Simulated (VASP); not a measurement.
# InGaO (R3m) in VASP: density of states with PBE

Aim: the density of states of InGaO with PBE.

Everything below comes from runs of VASP 6.6.1. Logs are shortened: lines on timing, memory, paths and dates and some standing lists are left out, and cuts for length are marked.

### 1 The structure

Symmetry: R3m, No. 160, trigonal system. The conventional cell has a = 3.154 Å, b = 3.154 Å, c = 20.091 Å, α = 90.00°, β = 90.00°, γ = 120.00°. In (site symmetry 3m) is surrounded by 6 In at 3.15 Å and 3 Ga at 3.23 Å and 1 O at 3.45 Å. Ga (site symmetry 3m) has 3 O at 1.98 Å as nearest neighbours. O (site symmetry 3m) is surrounded by 3 Ga at 1.98 Å.

The cell was built by a generator and needn't be a form met in nature.

### 2 Density of states, PBE

POSCAR reads:

```
InGaO                                   
1.0
    1.5769442076      0.9104491617      6.6969115205
   -1.5769442076      0.9104491617      6.6969115205
    0.0000000000     -1.8208983342      6.6969115206
  In              Ga              O             
     1     1     1
Direct
     0.7941642122409565    0.7941642122409565    0.7941642122418393
     0.2601081997662897    0.2601081997662897    0.2601081997657156
     0.9659148079927505    0.9659148079927505    0.9659148079924419
```

INCAR.step1 reads:

```
SYSTEM = InGaO
PREC = Accurate
ENCUT = 520
EDIFF = 1E-6
ISMEAR = 0
SIGMA = 0.1
LREAL = .False.
LASPH = .True.
NELM = 80
ALGO = Normal
ISIF = 2
LWAVE = .False.
LCHARG = .True.
GGA = PE
KPAR = 4
```

KPOINTS.step1 reads:

```
regular mesh
0
Gamma
  12 12 12
  0 0 0
```

INCAR.step2 reads:

```
SYSTEM = InGaO
PREC = Accurate
ENCUT = 520
EDIFF = 1E-6
ISMEAR = -5
SIGMA = 0.1
LREAL = .False.
LASPH = .True.
NELM = 80
ALGO = Normal
ISIF = 2
LWAVE = .False.
LCHARG = .False.
GGA = PE
LORBIT = 11
KPAR = 4
NEDOS = 1001
ICHARG = 11
```

KPOINTS.step2 reads:

```
regular mesh
0
Gamma
  18 18 18
  0 0 0
```

Potentials or basis: VASP PAW PBE potentials, release 64 (In_d, Ga_d, O).

Launch:

```
> cat potpaw_PBE.64/In_d/POTCAR potpaw_PBE.64/Ga_d/POTCAR potpaw_PBE.64/O/POTCAR > POTCAR
> cp INCAR.step1 INCAR
> cp KPOINTS.step1 KPOINTS
> mpirun -np 4 vasp_std > vasp.out
> cp INCAR.step2 INCAR
> cp KPOINTS.step2 KPOINTS
> mpirun -np 4 vasp_std > vasp.out
```

OUTCAR:

```text
SYSTEM = InGaO
   PREC = Accurate
   ENCUT = 520
   EDIFF = 1E-6
   ISMEAR = -5
   LREAL = .False.
   LASPH = .True.
   NELM = 80
   ISIF = 2
   GGA = PE
   LORBIT = 11
   ICHARG = 11

 ion  position               nearest neighbor table
   1  0.794  0.794  0.794-   2 3.23   2 3.23   2 3.23
   2  0.260  0.260  0.260-   3 1.98   3 1.98   3 1.98   1 3.23   1 3.23   1 3.23
   3  0.966  0.966  0.966-   2 1.98   2 1.98   2 1.98

  LATTYP: Found a trigonal (rhomboedric) cell.
 ALAT       =     6.9400500447
 COS(alpha) =     0.8967387330

  Lattice vectors:

 A1 = (   1.5769442076,   0.9104491617,   6.6969115205)
 A2 = (  -1.5769442076,   0.9104491617,   6.6969115205)
 A3 = (   0.0000000000,  -1.8208983342,   6.6969115206)

Analysis of symmetry for initial positions (statically):
=====================================================================
 Subroutine PRICEL returns:
 Original cell was already a primitive cell.

 Routine SETGRP: Setting up the symmetry group for a
 trigonal (rhombohedral) supercell.

 Subroutine GETGRP returns: Found  6 space group operations
 (whereof  6 operations were pure point group operations)
 out of a pool of 12 trial point group operations.

The static configuration has the point symmetry C_3v.

Analysis of symmetry for dynamics (positions and initial velocities):
=====================================================================
 Subroutine PRICEL returns:
 Original cell was already a primitive cell.

 Routine SETGRP: Setting up the symmetry group for a
 trigonal (rhombohedral) supercell.

 Subroutine GETGRP returns: Found  6 space group operations
 (whereof  6 operations were pure point group operations)
 out of a pool of 12 trial point group operations.

The dynamic configuration has the point symmetry C_3v.

 Subroutine INISYM returns: Found  6 space group operations
 (whereof  6 operations are pure point group operations),
 and found     1 'primitive' translations

----------------------------------------------------------------------------------------

                                     Primitive cell

  volume of cell :      57.6896

  direct lattice vectors                    reciprocal lattice vectors
     1.576944208  0.910449162  6.696911520     0.317068922  0.183059827  0.049774188
    -1.576944208  0.910449162  6.696911520    -0.317068922  0.183059827  0.049774188
     0.000000000 -1.820898334  6.696911521     0.000000000 -0.366119654  0.049774188

  length of vectors
     6.940050045  6.940050045  6.940050047     0.369487579  0.369487579  0.369487579

  position of ions in fractional coordinates (direct lattice)
     0.794164212  0.794164212  0.794164212
     0.260108200  0.260108200  0.260108200
     0.965914808  0.965914808  0.965914808

  ion indices of the primitive-cell ions
   primitive index   ion index
                 1           1
                 2           2
                 3           3

----------------------------------------------------------------------------------------

 KPOINTS: regular mesh

Automatic generation of k-mesh.
 Grid dimensions read from file:
 generate k-points for:   18   18   18

 Generating k-lattice:

  Cartesian coordinates                     Fractional coordinates (reciprocal lattice)
     0.017614940  0.010169990  0.002765233     0.055555556  0.000000000  0.000000000
    -0.017614940  0.010169990  0.002765233     0.000000000  0.055555556  0.000000000
     0.000000000 -0.020339981  0.002765233     0.000000000  0.000000000  0.055555556

  Length of vectors
     0.020527088  0.020527088  0.020527088

  Shift w.r.t. Gamma in fractional coordinates (k-lattice)
     0.000000000  0.000000000  0.000000000

 TETIRR: Found   2916 inequivalent tetrahedra from    34992

 Subroutine IBZKPT returns following result:
 ===========================================

 Found    580 irreducible k-points:

 Following reciprocal coordinates:
            Coordinates               Weight
  0.000000  0.000000  0.000000      1.000000
  0.055556  0.000000  0.000000      6.000000
  0.111111  0.000000  0.000000      6.000000
  0.166667  0.000000  0.000000      6.000000
  0.222222  0.000000  0.000000      6.000000
  0.277778  0.000000  0.000000      6.000000
[... 16 lines left out ...]
 -0.277778  0.055556 -0.000000     12.000000
 -0.222222  0.055556 -0.000000     12.000000
 [... further k-points ...]
   k-points           NKPTS =    580   k-points in BZ     NKDIM =    580   number of bands    NBANDS=     20
   number of dos      NEDOS =   1001   number of ions     NIONS =      3
   total plane-waves  NPLWV = 157464
   dimension x,y,z NGX =    54 NGY =   54 NGZ =   54
   dimension x,y,z NGXF=   108 NGYF=  108 NGZF=  108
   ions per type =               1   1   1
   NGX,Y,Z   is equivalent  to a cutoff of  12.94, 12.94, 12.94 a.u.
   NGXF,Y,Z  is equivalent  to a cutoff of  25.87, 25.87, 25.87 a.u.
 SYSTEM =  InGaO
   PREC   = accura    normal or accurate (medium, high low for compatibility)
   ISTART =      0    job   : 0-new  1-cont  2-samecut
   ICHARG =     11    charge: 1-file 2-atom 10-const
   ISPIN  =      1    spin polarized calculation?
   LNONCOLLINEAR =      F non collinear calculations
   LSORBIT =      F    spin-orbit coupling
   LASPH  =      T    aspherical Exc in radial PAW
   ENCUT  =  520.0 eV  38.22 Ry    6.18 a.u.  12.90 12.90 12.90*2*pi/ulx,y,z
   NELM   =     80;   NELMIN=  2; NELMDL=  0     # of ELM steps
   EDIFF  = 0.1E-05   stopping-criterion for ELM
   LREAL  =      F    real-space projection
   EDIFFG = 0.1E-04   stopping-criterion for IOM
   NSW    =      0    number of steps for IOM
   IBRION =     -1    ionic relax: 0-MD 1-quasi-New 2-CG
   NFREE  =      0    steps in history (QN), initial steepest desc. (CG)
   ISIF   =      2    stress and relaxation
   ISYM   =      2    0-nonsym 1-usesym 2-fastsym
   POTIM  = 0.5000    time-step for ionic-motion
   TEBEG  =    0.0;   TEEND  =   0.0 temperature during run
   PSTRESS=    0.0 pullay stress
   NELECT =      32.0000    total number of electrons
   NUPDOWN=      -1.0000    fix difference up-down
   EMIN   =  10.00;   EMAX   =-10.00  energy-range for DOS
   EFERMI =   0.00;   METHOD = LEGACY
   ISMEAR =    -5;   SIGMA  =   0.10  broadening in eV -4-tet -1-fermi 0-gaus
   EFERMI_NEDOS =   21; number of points for ismear=-14 and -15
   IALGO  =     38    algorithm
   IMIX   =      4    mixing-type and parameters
     AMIX     =   0.40;   BMIX     =  1.00
     AMIX_MAG =   1.60;   BMIX_MAG =  1.00
  volume/ion in A,a.u.               =      19.23       129.77
  Fermi-wavevector in a.u.,A,eV,Ry     =   1.345113  2.541896 24.617427  1.809330
  Thomas-Fermi vector in A             =   2.473052
   LORBIT       =     11    0 simple, 1 ext, 2 COOP (PROOUT), +10 PAW based schemes
   GGA     = PE    functional components
   LHFCALC =     F    Hartree Fock is set to
   AEXX    =    0.0000 exact exchange contribution
   IVDW    =     0    specifies the selected vdW correction
   LEPSILON=     F    determine dielectric tensor
   LRPA    =     F    only Hartree local field effects (RPA)
 non-spin polarized calculation
 Fermi weights with tetrahedron method with Bloechl corrections
  energy-cutoff  :      520.00
  volume of cell :       57.69
 maximum number of plane-waves:      1569
 NGX is ok and might be reduce to    54

 number of electron      31.9999999 magnetization

 Free energy of the ion-electron system (eV)
  ---------------------------------------------------
  ext. energy  EPLUGINS =         0.00000000
  ---------------------------------------------------
  free energy    TOTEN  =       -12.70319980 eV

  energy without entropy =      -12.70319980  energy(sigma->0) =      -12.70319980

 E-fermi :   5.2770     XC(G=0):  -9.9797

 val. band max:        5.3595375452   @ k =  -0.3333   0.3889   0.1667
 cond. band min:       5.3786647858   @ k =   0.0000   0.0000   0.0000
 fundamental gap:      0.0191272406
 Fermi energy:         5.2770468469

 k-point     1 :       0.0000    0.0000    0.0000
  band No.  band energies     occupation
      1     -14.4255      2.00000
      2      -9.8236      2.00000
      3      -9.8236      2.00000
      4      -9.6350      2.00000
      5      -9.6096      2.00000
      6      -9.6096      2.00000
[... 12 lines left out ...]
     19      14.5459      0.00000
     20      14.5630      0.00000

 k-point     2 :       0.0556    0.0000    0.0000
  band No.  band energies     occupation
      1     -14.4103      2.00000
      2      -9.8198      2.00000
      3      -9.8184      2.00000
      4      -9.6378      2.00000
      5      -9.6099      2.00000
      6      -9.6035      2.00000
[... 12 lines left out ...]
     19      14.0268      0.00000
     20      14.4849      0.00000

 k-point     3 :       0.1111    0.0000    0.0000
  band No.  band energies     occupation
      1     -14.3664      2.00000
      2      -9.8075      2.00000
      3      -9.8037      2.00000
      4      -9.6452      2.00000
      5      -9.6104      2.00000
      6      -9.5858      2.00000
[... 12 lines left out ...]
     19      12.8701      0.00000
     20      14.2688      0.00000

 k-point     4 :       0.1667    0.0000    0.0000
  band No.  band energies     occupation
      1     -14.2994      2.00000
      2      -9.7864      2.00000
      3      -9.7819      2.00000
      4      -9.6545      2.00000
      5      -9.6100      2.00000
      6      -9.5573      2.00000
[... 12 lines left out ...]
     19      12.0874      0.00000
     20      13.6958      0.00000

 k-point     5 :       0.2222    0.0000    0.0000
  band No.  band energies     occupation
      1     -14.2176      2.00000
      2      -9.7611      2.00000
      3      -9.7575      2.00000
      4      -9.6605      2.00000
      5      -9.6071      2.00000
      6      -9.5177      2.00000
[... 12 lines left out ...]
     19      11.8309      0.00000
     20      12.8981      0.00000

 k-point     6 :       0.2778    0.0000    0.0000
  band No.  band energies     occupation
      1     -14.1312      2.00000
      2      -9.7446      2.00000
      3      -9.7357      2.00000
      4      -9.6541      2.00000
      5      -9.5993      2.00000
      6      -9.4654      2.00000
[... 12 lines left out ...]
     19      10.8351      0.00000
     20      12.8647      0.00000

 k-point     7 :       0.3333    0.0000    0.0000
  band No.  band energies     occupation
      1     -14.0511      2.00000
      2      -9.7441      2.00000
      3      -9.7208      2.00000
      4      -9.6353      2.00000
      5      -9.5859      2.00000
      6      -9.4586      2.00000
[... 12 lines left out ...]
     19       9.8126      0.00000
     20      12.3808      0.00000
[... 277 lines left out ...]
 k-point    20 :      -0.4444    0.0556   -0.0000
  band No.  band energies     occupation
      1     -13.9311      2.00000
      2      -9.7539      2.00000
      3      -9.7126      2.00000
      4      -9.6047      2.00000
      5      -9.5592      2.00000
      6      -9.4908      2.00000
[... 12 lines left out ...]
     19       9.6166      0.00000
     20      11.1077      0.00000

 k-point    21 :      -0.3889    0.0556   -0.0000
  band No.  band energies     occupation
      1     -13.9589      2.00000
      2      -9.7501      2.00000
      3      -9.7139      2.00000
      4      -9.6126      2.00000
      5      -9.5663      2.00000
      6      -9.4797      2.00000
[... 12 lines left out ...]
     19       9.4113      0.00000
     20      11.2441      0.00000

 k-point    22 :      -0.3333    0.0556   -0.0000
  band No.  band energies     occupation
      1     -14.0118      2.00000
      2      -9.7446      2.00000
      3      -9.7177      2.00000
      4      -9.6282      2.00000
      5      -9.5785      2.00000
      6      -9.4583      2.00000
[... 12 lines left out ...]
     19       9.4452      0.00000
     20      11.5195      0.00000

 k-point    23 :      -0.2778    0.0556   -0.0000
  band No.  band energies     occupation
      1     -14.0839      2.00000
      2      -9.7439      2.00000
      3      -9.7245      2.00000
      4      -9.6478      2.00000
      5      -9.5923      2.00000
      6      -9.4305      2.00000
[... 12 lines left out ...]
     19      10.3051      0.00000
     20      11.9217      0.00000

 k-point    24 :      -0.2222    0.0556   -0.0000
  band No.  band energies     occupation
      1     -14.1669      2.00000
      2      -9.7570      2.00000
      3      -9.7359      2.00000
      4      -9.6609      2.00000
      5      -9.6034      2.00000
      6      -9.4867      2.00000
[... 12 lines left out ...]
     19      11.3242      0.00000
     20      12.3634      0.00000

 [... further k-points ...]
[... 5 lines left out ...]
  --------------------------------------------------------------------------------------
  -------------------------------------------------------------------------------------
  Total        0.2658318      0.2658318      0.0416904      0.0000000     -0.0000000     -0.0000000
  in kB        7.3827755      7.3827755      1.1578411      0.0000000     -0.0000000     -0.0000000
  external PRESSURE =       5.3077974 kB  Pullay stress =       0.0000000 kB

 VOLUME and BASIS-vectors are now :
 -----------------------------------------------------------------------------
  energy-cutoff  :      520.00
  volume of cell :       57.69
      direct lattice vectors                 reciprocal lattice vectors
     1.576944208  0.910449162  6.696911520     0.317068922  0.183059827  0.049774188
    -1.576944208  0.910449162  6.696911520    -0.317068922  0.183059827  0.049774188
     0.000000000 -1.820898334  6.696911521     0.000000000 -0.366119654  0.049774188

 POSITION                                       TOTAL-FORCE (eV/Angst)
 -----------------------------------------------------------------------------------
      0.00000     -0.00000     15.95534         0.000000      0.000000     -0.001604
      0.00000     -0.00000      5.22576         0.000000      0.000000     -0.024087
      0.00000     -0.00000     19.40594         0.000000     -0.000000      0.025691
 -----------------------------------------------------------------------------------
    total drift:                                0.000000      0.000000      0.006602

  FREE ENERGIE OF THE ION-ELECTRON SYSTEM (eV)
  ---------------------------------------------------
  free  energy   TOTEN  =       -12.7031997990 eV

  energy  without entropy=      -12.7031997990  energy(sigma->0) =      -12.70319980

 total charge

# of ion       s       p       d       tot
------------------------------------------
    1        1.038   0.454   9.854  11.346
    2        0.837   0.645  10.080  11.562
    3        1.573   3.405   0.000   4.978
--------------------------------------------------
tot          3.448   4.504  19.934  27.886
```

It took 7.3 min on 4 MPI ranks of Intel Xeon 6975P-C (Granite Rapids), shared host; peak memory 0.97 GiB.

What came out:

- Valence electrons inside the program's atomic spheres: In 11.35; Ga 11.56; O 4.98

States per cell in windows of 1 eV (zero at the Fermi level; states under -8 eV left out):
```tsv
from (eV)	total	O3_p	In1_p	Ga2_p	Ga2_s	In1_s	Ga2_d
-8.0	1.76	0.47	0.02	0.05	0.46	0.12	0.03
-7.0	0.09	0.02	0.00	0.00	0.01	0.02	0.00
-6.0	1.62	0.49	0.04	0.12	0.12	0.23	0.03
-5.0	2.49	1.22	0.04	0.21	0.03	0.13	0.08
-4.0	1.40	0.69	0.06	0.07	0.01	0.12	0.05
-3.0	0.49	0.09	0.06	0.01	0.01	0.11	0.00
-2.0	0.80	0.15	0.11	0.03	0.03	0.11	0.01
-1.0	1.09	0.22	0.11	0.08	0.10	0.11	0.01
0.0	0.82	0.09	0.15	0.05	0.09	0.05	0.01
1.0	0.67	0.06	0.13	0.03	0.06	0.04	0.01
2.0	1.32	0.12	0.25	0.08	0.13	0.05	0.03
3.0	1.25	0.11	0.28	0.07	0.13	0.03	0.02
4.0	1.53	0.12	0.26	0.20	0.09	0.04	0.05
5.0	1.06	0.06	0.20	0.17	0.05	0.02	0.03
6.0	0.82	0.04	0.17	0.15	0.02	0.02	0.02
7.0	0.29	0.01	0.05	0.07	0.01	0.01	0.01
```

Caveat: tetrahedron occupations give inexact forces and stress in metals.
